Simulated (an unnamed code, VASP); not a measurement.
# Cross-check of Al3Ga5N8 (GaN/AlGaN (0001) stack, 3 of 24 barrier cations Ga) between VASP and the unnamed code, part 2 of 2

Wanted: the spread between two codes on one cell, functional and k mesh. The structure shown is the start of the unnamed-code relaxation below; VASP solves that cell, so the two are compared at the walk's first step.

VASP 6.6.1 and the unnamed code.

So far: The starting structure; the unnamed code: relaxation, PBE.

### 3. VASP: single point, PBE, start cell

Level of this step: PBE; plane waves and PAW (Ga_d, N, Al) (VASP).

The same cell, functional, mesh and smearing now go to VASP, with its own data sets.

Lines of VASP's logs that name or quote its potential files are left out.

INCAR

```
SYSTEM = Al3Ga5N8
PREC = Accurate
ENCUT = 520
EDIFF = 1E-06
NELM = 120
ISMEAR = -1
SIGMA = 0.025
LREAL = Auto
ALGO = Normal
GGA = PE
NBANDS = 480
LORBIT = 11
LWAVE = .FALSE.
LCHARG = .FALSE.
ISIF = 2
LASPH = .TRUE.
GGA_COMPAT = .FALSE.
EFERMI = MIDGAP
KPAR = 4
```

POSCAR

```
Al3Ga5N8
1.0
    6.4400000000      0.0000000000      0.0000000000
   -3.2200000000      5.5772000000      0.0000000000
    0.0000000000      0.0000000000     35.9600000000
Ga N Al
35 56 21
Direct
    0.1696336883      0.3316897368      0.0175806452
    0.0030463048      0.9979559636      0.0907897664
    0.1654043392      0.3322993617      0.1639905451
    0.0008820940      0.0015778527      0.2359093437
    0.1678580538      0.3314925052      0.3091796440
    0.9978627168      0.9989241914      0.3817992214
    0.1643902648      0.3339668651      0.4556395996
    0.0005379979      0.0045542566      0.5278309232
    0.1672878998      0.8336441225      0.0175194661
    0.0030460531      0.5005020440      0.0905005562
    0.1659159920      0.8334468909      0.1632591769
    0.0017450964      0.5015957828      0.2359204672
    0.1660933624      0.8334289608      0.3086596218
    0.9990413342      0.4964677616      0.3820800890
    0.1655586298      0.8312414832      0.4554810901
    0.0042460386      0.5009144374      0.5273109010
    0.1680911925      0.8336979129      0.7380700779
    0.9959979350      0.4934554974      0.8080005562
    0.6692233051      0.3282292190      0.0175305895
    0.4998038832      0.9993903751      0.0912096774
    0.6641251749      0.3341820268      0.1637208009
    0.5016270904      0.0006454852      0.2364905451
    0.6725988508      0.3363157140      0.3095105673
    0.5032863983      0.0028150326      0.3819187987
    0.6611972859      0.3286057520      0.4542602892
    0.4974371509      0.9963960410      0.5282703003
    0.6627633147      0.8385390519      0.0179505006
    0.5001779673      0.4983683569      0.0907007786
    0.6685939270      0.8365667360      0.1636290323
    0.5040119254      0.5041418633      0.2366907675
[... 76 atom lines left out ...]
    0.5008368767      0.9988166105      0.9473609566
    0.6695020387      0.8293767482      0.5986512792
    0.4990986884      0.4981352650      0.6687791991
    0.6690029615      0.8315462956      0.7393103448
    0.4971419940      0.4976690813      0.8075111235
    0.6693957597      0.8359033207      0.8767908788
```

KPOINTS

```
Automatic mesh
0
Gamma
3 3 1
0 0 0
```

The projector-augmented-wave data sets are Ga_d, N and Al (PBE family, release 64).

Command:

```console
$ mpirun -np 16 vasp_std
```

Numbers of over 12 decimals in the logs are rounded to 6 here.

The program printed:

```text
[banner, memory and clock lines left out]
running   16 mpi-ranks, on    1 nodes
[...]
|                                                                             |
|           W    W    AA    RRRRR   N    N  II  N    N   GGGG   !!!           |
|           W    W   A  A   R    R  NN   N  II  NN   N  G    G  !!!           |
|           W    W  A    A  R    R  N N  N  II  N N  N  G       !!!           |
|           W WW W  AAAAAA  RRRRR   N  N N  II  N  N N  G  GGG   !            |
|           WW  WW  A    A  R   R   N   NN  II  N   NN  G    G                |
|           W    W  A    A  R    R  N    N  II  N    N   GGGG   !!!           |
|                                                                             |
|     For optimal performance we recommend to set                             |
|       NCORE = 2 up to number-of-cores-per-socket                            |
|     NCORE specifies how many cores store one orbital (NPAR=cpu/NCORE).      |
|     This setting can greatly improve the performance of VASP for DFT.       |
|     The default, NCORE=1 might be grossly inefficient on modern             |
|     multi-core architectures or massively parallel machines. Do your        |
|     Unfortunately you need to use the default for GW and RPA                |
|     calculations (for HF NCORE is supported but not extensively tested      |
|     yet).                                                                   |
|                                                                             |

 LDA part: xc-table for (Slater+PW92), standard interpolation
 POSCAR, INCAR and KPOINTS ok, starting setup
[...]
entering main loop
       N       E                     dE             d eps       ncg     rms          rms(c)
DAV:   1     0.143547157957E+05    0.14355E+05   -0.27742E+05  4800   0.267E+03
DAV:   2     0.318704573136E+04   -0.11168E+05   -0.10616E+05  4800   0.793E+02
DAV:   3    -0.313494258736E+03   -0.35005E+04   -0.32506E+04  6136   0.299E+02
DAV:   4    -0.817726046143E+03   -0.50423E+03   -0.49583E+03  6272   0.116E+02
[...]
DAV:  19    -0.736323571313E+03    0.13901E-05   -0.29806E-05  7152   0.459E-02    0.959E-03
DAV:  20    -0.736323571126E+03    0.18749E-06   -0.24442E-05  6176   0.185E-02    0.491E-03
DAV:  21    -0.736323571488E+03   -0.36246E-06   -0.61590E-06  5312   0.114E-02
   1 F= -.73632357E+03 E0= -.73632357E+03  d E =-.455441E-14
```

Hardware: 16 MPI ranks of AMD EPYC 9R45 (Zen 5), shared host.

OUTCAR, selected parts (step 3):

```text
  FREE ENERGIE OF THE ION-ELECTRON SYSTEM (eV)
  ---------------------------------------------------
  free  energy   TOTEN  =      -736.3235714883 eV

  energy  without entropy=     -736.3235714883  energy(sigma->0) =     -736.32357149
```

The run ends at a pressure of -2.87 GPa, with forces up to 1.5 eV/Å.

### 4. Side by side

Known differences besides the potentials themselves: the cutoff is 420 eV in the unnamed code and 520 eV in VASP (PREC = Accurate, projectors in real space). Total energies have different zeros and are not compared.

Forces on 10 of the 112 atoms, those with the largest forces and the largest differences (eV/Å; atoms numbered as in POSCAR):

| atom | unnamed code x, y, z | VASP x, y, z |
| --- | --- | --- |
| N45 | -0.880, 0.579, -0.376 | -0.895, 0.586, -0.384 |
| N46 | 0.913, -0.591, -0.250 | 0.927, -0.599, -0.257 |
| N48 | -0.278, -0.296, -0.592 | -0.294, -0.308, -0.602 |
| N59 | -0.073, -1.109, -0.571 | -0.072, -1.127, -0.580 |
| N60 | -0.163, 0.662, 0.689 | -0.163, 0.684, 0.691 |
| N61 | -0.584, -0.223, 1.258 | -0.585, -0.222, 1.265 |
| N73 | 0.401, 0.621, -0.229 | 0.418, 0.630, -0.238 |
| N74 | -1.063, -0.813, -0.739 | -1.074, -0.821, -0.748 |
| N76 | 1.121, -0.440, -0.495 | 1.134, -0.448, -0.502 |
| N90 | -0.269, 1.216, -0.725 | -0.270, 1.228, -0.733 |

The forces differ by 5.0 meV/Å r.m.s., which is 1.4 % of the r.m.s. force of 0.347 eV/Å (both taken over all components).

### 5. Results

```json
{
 "r.m.s. force difference (single point, PBE, start cell)": "1.4 % of the r.m.s. force"
}
```

In words: The r.m.s. force difference is 1.4 % of the r.m.s. force (single point, PBE, start cell), within the 3 % picked in this series as the mark of a large difference. VASP runs on this material, other cells and data sets included, that failed, so that no pair exists: single point, PBE (timeout). How closely two codes agree says nothing of how well the functional describes the real material.

[Lines on the potential files, build, host, timing and source positions are cut from VASP's logs without a mark.]

[Logs are printed without paths, hosts, clocks, repeated set-up lines and the standing remarks that a program may print on its own settings, such as how far it seeks lower states.]

[Hosts, paths, dates, database ids (printed as entryN), source tags and the programs' standing remarks are cut or masked in the printed files.]

[VASP runs that did not converge can be left out without a line of their own.]
